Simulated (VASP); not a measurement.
Given:

```
Mo
1.0
    6.30283     0.00000     0.00000
    3.15142     4.45678     0.00000
    0.00000     0.00000    20.69146
Mo
16
Direct
  0.75000   0.50000   0.33846
  0.25000   0.50000   0.33846
  0.75000   0.00000   0.33846
  0.25000   0.00000   0.33846
  0.00000   0.00000   0.44615
  0.50000   0.00000   0.44615
  0.00000   0.50000   0.44615
  0.50000   0.50000   0.44615
  0.75000   0.50000   0.55385
  0.25000   0.50000   0.55385
  0.75000   0.00000   0.55385
  0.25000   0.00000   0.55385
  0.00000   0.00000   0.66154
  0.50000   0.00000   0.66154
  0.00000   0.50000   0.66154
  0.50000   0.50000   0.66154
```

Method: PBE GGA, VASP's PBE PAW potentials (set 64) (plane waves; VASP 6.6.1). Run with PREC = Normal, EDIFF = 1E-5, 400 eV cut-off, 5×6×1 Γ-centred mesh, first-order Methfessel-Paxton smearing of 0.10 eV, potentials Mo.

The ions are relaxed. Predict the relaxed structure.

```
Mo
1.0
    6.30283     0.00000     0.00000
    3.15142     4.45678     0.00000
    0.00000     0.00000    20.69146
Mo
16
Cartesian
  6.30283   2.22839   7.09015
  3.15142   2.22839   7.09015
  4.72713   0.00000   7.09015
  1.57571   0.00000   7.09015
  3.15142   4.45678   9.21553
  6.30283   4.45678   9.21553
  7.87854   2.22839   9.21553
  4.72713   2.22839   9.21553
  6.30283   2.22839  11.47593
  3.15142   2.22839  11.47593
  4.72713   0.00000  11.47593
  1.57571   0.00000  11.47593
  3.15142   4.45678  13.60132
  3.15142   0.00000  13.60132
  1.57571   2.22839  13.60132
  4.72713   2.22839  13.60132
```

How much energy does the relaxation gain?

The energy (σ→0) changes by -16.5 meV/atom, in 6 ionic steps.

| step | E(σ→0) (eV) | max force (eV/Å) | pressure (GPa) | volume (Å³) |
|---|---|---|---|---|
| 1 | -165.0084 | 0.652 | -4.55 | 581.23 |
| 2 | -165.2089 | 0.302 | -3.68 | 581.23 |
| 3 | -165.2197 | 0.184 | -3.34 | 581.23 |
| 4 | -165.2439 | 0.146 | -3.04 | 581.23 |
| 5 | -165.2699 | 0.062 | -2.42 | 581.23 |
| 6 | -165.2722 | 0.022 | -2.15 | 581.23 |

The cell is a thin slab with vacuum, built from Mo (bcc): (110) face.
